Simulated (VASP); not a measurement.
A convergence study with VASP on KF (rock salt): a few settings are varied, all else stays as given below, so the limit is that of these other settings. The cell's lengths are 1 % over those of the tabulated start and one atom is moved, so it is off equilibrium.

```yaml
crystal:
  lattice:
    - [0.00000, 2.70175, 2.70175]
    - [2.70175, 0.00000, 2.70175]
    - [2.70175, 2.70175, 0.00000]
  atoms:
    - { symbol: K, position: [0.00000, 0.00000, 0.00000] }
    - { symbol: F, position: [0.48879, 0.51122, 0.51121] }
```

All values below come from PBE GGA, VASP's PBE PAW potentials (set 64) (plane waves; VASP). The last row used: 900 eV cut-off, 7×7×7 Γ-centred mesh, Gaussian smearing of 0.050 eV, potentials K_sv F_h.

Gaps are read on the run's mesh, which can miss a band edge. Energies of different potentials or hybrids have different zeros.

```tsv
setting	E (eV/atom)	pressure (GPa)	gap on the mesh (eV)	plane waves
ENCUT = 300, POTCAR K_sv F	-4.2333	-32.28	6.111	483
ENCUT = 400, POTCAR K_sv F	-4.1574	-4.17	6.020	726
ENCUT = 520, POTCAR K_sv F	-4.1479	0.34	5.995	1073
ENCUT = 700, POTCAR K_sv F	-4.1501	0.29	5.999	1673
ENCUT = 900, POTCAR K_sv F	-4.1505	0.49	6.000	2442
ENCUT = 300, POTCAR K_pv F	___	___	___	483
ENCUT = 400, POTCAR K_pv F	-4.1213	-3.28	6.000	726
ENCUT = 520, POTCAR K_pv F	-4.1117	1.23	5.974	1073
ENCUT = 700, POTCAR K_pv F	-4.1137	1.15	5.979	1673
ENCUT = 900, POTCAR K_pv F	-4.1141	1.35	5.979	2442
ENCUT = 300, POTCAR K_sv F_s	-4.1486	-1.25	5.999	483
ENCUT = 400, POTCAR K_sv F_s	-4.1463	0.39	5.992	726
ENCUT = 520, POTCAR K_sv F_s	-4.1482	0.35	5.995	1073
ENCUT = 700, POTCAR K_sv F_s	-4.1486	0.53	5.996	1673
ENCUT = 900, POTCAR K_sv F_s	-4.1487	0.53	5.996	2442
ENCUT = 300, POTCAR K_sv F_h	-2.0937	-206.42	5.001	483
ENCUT = 400, POTCAR K_sv F_h	-3.1540	-128.24	5.572	726
ENCUT = 520, POTCAR K_sv F_h	-3.9295	-53.49	5.903	1073
ENCUT = 700, POTCAR K_sv F_h	-4.1368	-8.76	5.985	1673
ENCUT = 900, POTCAR K_sv F_h	-4.1511	0.08	6.000	2442
```

**Question.** What belongs in the gaps?

**Answer.** 
- ENCUT = 300, POTCAR K_pv F, E (eV/atom): -4.1939
- ENCUT = 300, POTCAR K_pv F, pressure (GPa): -31.16
- ENCUT = 300, POTCAR K_pv F, gap on the mesh (eV): 6.092

Left out are rungs that failed or repeat a setting and relaxations that didn't move; long series are thinned to 24 rows.

The compound is KF in the rock salt structure. The cell was not relaxed at this level, it is distorted from the ideal structure.
